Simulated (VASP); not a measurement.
# Cd2TeS (CuAu-ordered zincblende type (invented)) (P-4m2) in VASP: relaxation of the atoms with PBEsol

Aim: the relaxation of the atoms of Cd2TeS (CuAu-ordered zincblende type (invented)) with PBEsol.

Program: VASP 6.6.1. These are calculated values, not measurements. Logs are shortened: lines on timing, memory, paths and dates and some standing lists are left out, and cuts for length are marked.

## (1) The cell of the first run

The structure is tetragonal, space group P-4m2 (No. 115). The conventional cell has a = 4.339 Å, b = 4.339 Å, c = 6.102 Å, α = 90.00°, β = 90.00°, γ = 90.00°. Within 3.4 Å of S (site symmetry -4m2) lie 4 Cd at 2.55 Å. Te (site symmetry -4m2) has 4 Cd at 2.76 Å within 3.6 Å. Within 3.4 Å of Cd (site symmetry 2mm) lie 2 S at 2.55 Å and 2 Te at 2.76 Å.

## (2) Relaxation of the atoms, PBEsol (strain hydro of -0.005)

The input, INCAR:

```
PREC = Accurate ; ENCUT = 520
EDIFF = 1E-6 ; ISMEAR = 0
SIGMA = 0.01 ; LREAL = False
LASPH = True ; NELM = 60
ALGO = Normal ; ISIF = 2
LWAVE = False ; LCHARG = False
GGA = PS ; IBRION = 2
NSW = 50 ; EDIFFG = -0.002
```

The input, KPOINTS:

```
regular mesh
0
Gamma
  6 6 6
```

The input, POSCAR:

```
Cd2TeS
1.0
    4.3387825267      0.0000000000      0.0000000000
    0.0000000000      4.3387825267      0.0000000000
    0.0000000000      0.0000000000      6.1024881926
S Te Cd
1 1 2
Direct
    0.0000000000      0.0000000000      0.0000000000
    0.5000000000      0.5000000000      0.5000000000
    0.0000000000      0.5000000000      0.2199417783
    0.5000000000      0.0000000000      0.7800582217
```

Potentials or basis: VASP PAW PBE potentials, release 64 (S, Te, Cd).

The run is started by

```console
> cat potpaw_PBE.64/S/POTCAR potpaw_PBE.64/Te/POTCAR potpaw_PBE.64/Cd/POTCAR > POTCAR
> mpirun -np 1 vasp_std > vasp.out
```

OUTCAR:

```text
PREC = Accurate
   ENCUT = 520
   EDIFF = 1E-6
   ISMEAR = 0
   LREAL = False
   LASPH = True
   NELM = 60
   ISIF = 2
   GGA = PS
   IBRION = 2
   NSW = 50
   EDIFFG = -0.002

 ion  position               nearest neighbor table
   1  0.000  0.000  0.000-   3 2.55   4 2.55   3 2.55   4 2.55
   2  0.500  0.500  0.500-   3 2.76   4 2.76   4 2.76   3 2.76
   3  0.000  0.500  0.220-   1 2.55   1 2.55   2 2.76   2 2.76
   4  0.500  0.000  0.780-   1 2.55   1 2.55   2 2.76   2 2.76

  LATTYP: Found a simple tetragonal cell.
 ALAT       =     4.3387825267
 C/A-ratio  =     1.4064978263

  Lattice vectors:

 A1 = (   4.3387825267,   0.0000000000,   0.0000000000)
 A2 = (   0.0000000000,   4.3387825267,   0.0000000000)
 A3 = (   0.0000000000,   0.0000000000,   6.1024881926)

Analysis of symmetry for initial positions (statically):
=====================================================================
 Subroutine PRICEL returns:
 Original cell was already a primitive cell.

 Routine SETGRP: Setting up the symmetry group for a
 simple tetragonal supercell.

 Subroutine GETGRP returns: Found  8 space group operations
 (whereof  8 operations were pure point group operations)
 out of a pool of 16 trial point group operations.

The static configuration has the point symmetry D_2d.

Analysis of symmetry for dynamics (positions and initial velocities):
=====================================================================
 Subroutine PRICEL returns:
 Original cell was already a primitive cell.

 Routine SETGRP: Setting up the symmetry group for a
 simple tetragonal supercell.

 Subroutine GETGRP returns: Found  8 space group operations
 (whereof  8 operations were pure point group operations)
 out of a pool of 16 trial point group operations.

The dynamic configuration has the point symmetry D_2d.

 Subroutine INISYM returns: Found  8 space group operations
 (whereof  8 operations are pure point group operations),
 and found     1 'primitive' translations

----------------------------------------------------------------------------------------

                                     Primitive cell

  volume of cell :     114.8795

  direct lattice vectors                    reciprocal lattice vectors
     4.338782527  0.000000000  0.000000000     0.230479402  0.000000000  0.000000000
     0.000000000  4.338782527  0.000000000     0.000000000  0.230479402  0.000000000
     0.000000000  0.000000000  6.102488193     0.000000000  0.000000000  0.163867585

  length of vectors
     4.338782527  4.338782527  6.102488193     0.230479402  0.230479402  0.163867585

  position of ions in fractional coordinates (direct lattice)
     0.000000000  0.000000000  0.000000000
     0.500000000  0.500000000  0.500000000
     0.000000000  0.500000000  0.219941778
     0.500000000  0.000000000  0.780058222

  ion indices of the primitive-cell ions
   primitive index   ion index
                 1           1
                 2           2
                 3           3
                 4           4

----------------------------------------------------------------------------------------

 KPOINTS: regular mesh

Automatic generation of k-mesh.
 Grid dimensions read from file:
 generate k-points for:    6    6    6

 Generating k-lattice:

  Cartesian coordinates                     Fractional coordinates (reciprocal lattice)
     0.038413234  0.000000000  0.000000000     0.166666667  0.000000000  0.000000000
     0.000000000  0.038413234  0.000000000     0.000000000  0.166666667  0.000000000
     0.000000000  0.000000000  0.027311264     0.000000000  0.000000000  0.166666667

  Length of vectors
     0.038413234  0.038413234  0.027311264

  Shift w.r.t. Gamma in fractional coordinates (k-lattice)
     0.000000000  0.000000000  0.000000000

 Subroutine IBZKPT returns following result:
 ===========================================

 Found     40 irreducible k-points:

 Following reciprocal coordinates:
            Coordinates               Weight
  0.000000  0.000000  0.000000      1.000000
  0.166667  0.000000  0.000000      4.000000
  0.333333  0.000000  0.000000      4.000000
  0.500000  0.000000  0.000000      2.000000
  0.166667  0.166667  0.000000      4.000000
  0.333333  0.166667  0.000000      8.000000
[... 16 lines left out ...]
  0.333333  0.000000  0.333333      8.000000
  0.500000  0.000000  0.333333      4.000000
 [... further k-points ...]
   k-points           NKPTS =     40   k-points in BZ     NKDIM =     40   number of bands    NBANDS=     22
   number of dos      NEDOS =    301   number of ions     NIONS =      4
   total plane-waves  NPLWV =  49152
   dimension x,y,z NGX =    32 NGY =   32 NGZ =   48
   dimension x,y,z NGXF=    64 NGYF=   64 NGZF=   96
   ions per type =               1   1   2
   NGX,Y,Z   is equivalent  to a cutoff of  12.26, 12.26, 13.08 a.u.
   NGXF,Y,Z  is equivalent  to a cutoff of  24.52, 24.52, 26.15 a.u.
 SYSTEM =  unknown system
   PREC   = accura    normal or accurate (medium, high low for compatibility)
   ISTART =      0    job   : 0-new  1-cont  2-samecut
   ICHARG =      2    charge: 1-file 2-atom 10-const
   ISPIN  =      1    spin polarized calculation?
   LNONCOLLINEAR =      F non collinear calculations
   LSORBIT =      F    spin-orbit coupling
   LASPH  =      T    aspherical Exc in radial PAW
   ENCUT  =  520.0 eV  38.22 Ry    6.18 a.u.   8.07  8.07 11.35*2*pi/ulx,y,z
   NELM   =     60;   NELMIN=  2; NELMDL= -5     # of ELM steps
   EDIFF  = 0.1E-05   stopping-criterion for ELM
   LREAL  =      F    real-space projection
   EDIFFG = -.2E-02   stopping-criterion for IOM
   NSW    =     50    number of steps for IOM
   IBRION =      2    ionic relax: 0-MD 1-quasi-New 2-CG
   NFREE  =      1    steps in history (QN), initial steepest desc. (CG)
   ISIF   =      2    stress and relaxation
   ISYM   =      2    0-nonsym 1-usesym 2-fastsym
   POTIM  = 0.5000    time-step for ionic-motion
   TEBEG  =    0.0;   TEEND  =   0.0 temperature during run
   PSTRESS=    0.0 pullay stress
   NELECT =      36.0000    total number of electrons
   NUPDOWN=      -1.0000    fix difference up-down
   EMIN   =  10.00;   EMAX   =-10.00  energy-range for DOS
   EFERMI =   0.00;   METHOD = LEGACY
   ISMEAR =     0;   SIGMA  =   0.01  broadening in eV -4-tet -1-fermi 0-gaus
   EFERMI_NEDOS =   21; number of points for ismear=-14 and -15
   IALGO  =     38    algorithm
   IMIX   =      4    mixing-type and parameters
     AMIX     =   0.40;   BMIX     =  1.00
     AMIX_MAG =   1.60;   BMIX_MAG =  1.00
  volume/ion in A,a.u.               =      28.72       193.81
  Fermi-wavevector in a.u.,A,eV,Ry     =   1.111974  2.101327 16.823426  1.236487
  Thomas-Fermi vector in A             =   2.248543
   LORBIT       =      0    0 simple, 1 ext, 2 COOP (PROOUT), +10 PAW based schemes
   GGA     = PS    functional components
   LHFCALC =     F    Hartree Fock is set to
   AEXX    =    0.0000 exact exchange contribution
   IVDW    =     0    specifies the selected vdW correction
   LEPSILON=     F    determine dielectric tensor
   LRPA    =     F    only Hartree local field effects (RPA)
 conjugate gradient relaxation of ions
 non-spin polarized calculation
 Gauss-broadening in eV      SIGMA  =   0.01
  energy-cutoff  :      520.00
  volume of cell :      114.88
 maximum number of plane-waves:      3152
   NGX = 17   NGY = 17   NGZ = 23

 number of electron      35.9999980 magnetization

 Free energy of the ion-electron system (eV)
  ---------------------------------------------------
  ext. energy  EPLUGINS =         0.00000000
  ---------------------------------------------------
  free energy    TOTEN  =       -12.14340132 eV

  energy without entropy =      -12.14340132  energy(sigma->0) =      -12.14340132

 E-fermi :   2.2188     XC(G=0):  -9.1586

 val. band max:        2.1421248830   @ k =   0.0000   0.0000   0.0000
 cond. band min:       2.6017098409   @ k =   0.0000   0.0000   0.0000
 fundamental gap:      0.4595849579
 Fermi energy:         2.2187800999

 k-point     1 :       0.0000    0.0000    0.0000
  band No.  band energies     occupation
      1     -10.4911      2.00000
      2      -8.8062      2.00000
      3      -6.1268      2.00000
      4      -6.1268      2.00000
      5      -6.1106      2.00000
      6      -5.9397      2.00000
[... 14 lines left out ...]
     21       5.2510      0.00000
     22       7.4290      0.00000

 k-point     2 :       0.1667    0.0000    0.0000
  band No.  band energies     occupation
      1     -10.4490      2.00000
      2      -8.7710      2.00000
      3      -6.1130      2.00000
      4      -6.0846      2.00000
      5      -6.0744      2.00000
      6      -5.9460      2.00000
[... 14 lines left out ...]
     21       6.1029      0.00000
     22       7.1613      0.00000

 k-point     3 :       0.3333    0.0000    0.0000
  band No.  band energies     occupation
      1     -10.3639      2.00000
      2      -8.6969      2.00000
      3      -6.0782      2.00000
      4      -6.0372      2.00000
      5      -5.9667      2.00000
      6      -5.9310      2.00000
[... 14 lines left out ...]
     21       6.6187      0.00000
     22       7.4626      0.00000
[... 476 lines left out ...]
 k-point    23 :       0.3333    0.0000    0.3333
  band No.  band energies     occupation
      1     -10.3536      2.00000
      2      -8.6979      2.00000
      3      -6.0700      2.00000
      4      -6.0511      2.00000
      5      -5.9890      2.00000
      6      -5.9768      2.00000
[... 14 lines left out ...]
     21       6.9065      0.00000
     22       7.8991      0.00000

 k-point    24 :       0.5000    0.0000    0.3333
  band No.  band energies     occupation
      1     -10.3186      2.00000
      2      -8.6552      2.00000
      3      -6.0652      2.00000
      4      -6.0373      2.00000
      5      -5.9960      2.00000
      6      -5.9881      2.00000
[... 14 lines left out ...]
     21       7.4503      0.00000
     22       7.6121      0.00000

 [... further k-points ...]

------------------------ aborting loop because EDIFF is reached ----------------------------------------

  FORCE on cell =-STRESS in cart. coord.  units (eV):
  Direction    XX          YY          ZZ          XY          YZ          ZX
  --------------------------------------------------------------------------------------
  -------------------------------------------------------------------------------------
  Total        0.7731243      0.7731243      0.7275878      0.0000000      0.0000000      0.0000000
  in kB       10.7824432     10.7824432     10.1473645      0.0000000      0.0000000      0.0000000
  external PRESSURE =      10.5707503 kB  Pullay stress =       0.0000000 kB

 VOLUME and BASIS-vectors are now :
 -----------------------------------------------------------------------------
  energy-cutoff  :      520.00
  volume of cell :      114.88
      direct lattice vectors                 reciprocal lattice vectors
     4.338782527  0.000000000  0.000000000     0.230479402  0.000000000  0.000000000
     0.000000000  4.338782527  0.000000000     0.000000000  0.230479402  0.000000000
     0.000000000  0.000000000  6.102488193     0.000000000  0.000000000  0.163867585

 POSITION                                       TOTAL-FORCE (eV/Angst)
 -----------------------------------------------------------------------------------
      0.00000      0.00000      0.00000        -0.000000     -0.000000      0.000000
      2.16939      2.16939      3.05124        -0.000000      0.000000      0.000000
      0.00000      2.16939      1.34219         0.000000     -0.000000      0.001036
      2.16939      0.00000      4.76030        -0.000000     -0.000000     -0.001036
 -----------------------------------------------------------------------------------
    total drift:                                0.000000      0.000000      0.000000

  FREE ENERGIE OF THE ION-ELECTRON SYSTEM (eV)
  ---------------------------------------------------
  free  energy   TOTEN  =       -12.1434013234 eV

  energy  without entropy=      -12.1434013234  energy(sigma->0) =      -12.14340132

 reached required accuracy - stopping structural energy minimisation
```

It took 65 s on 1 thread of Intel Xeon Platinum 8259CL at 2.50GHz (Skylake/Cascade Lake), shared host; peak memory 0.28 GiB.

Results:

```yaml
Free_energy: -12.1434 eV
Pressure_after_relaxing: 1.1 GPa
Band_gap_on_the_k_mesh: 0.46 eV
```

Final structure:
```
S Te Cd
1.0
     4.33878    0.00000    0.00000
     0.00000    4.33878    0.00000
     0.00000    0.00000    6.10249
S Te Cd
1 1 2
Direct
  0.00000 0.00000 0.00000
  0.50000 0.50000 0.50000
  0.00000 0.50000 0.21994
  0.50000 0.00000 0.78006
```

Caveat: the cell differs from its parent crystal (strain hydro of -0.005); the relaxation stopped at its first step, so nothing moved; the PAW data sets were made with another functional, which shifts forces and pressure a little; spin-orbit coupling is left out, which moves the levels of the heavy elements.
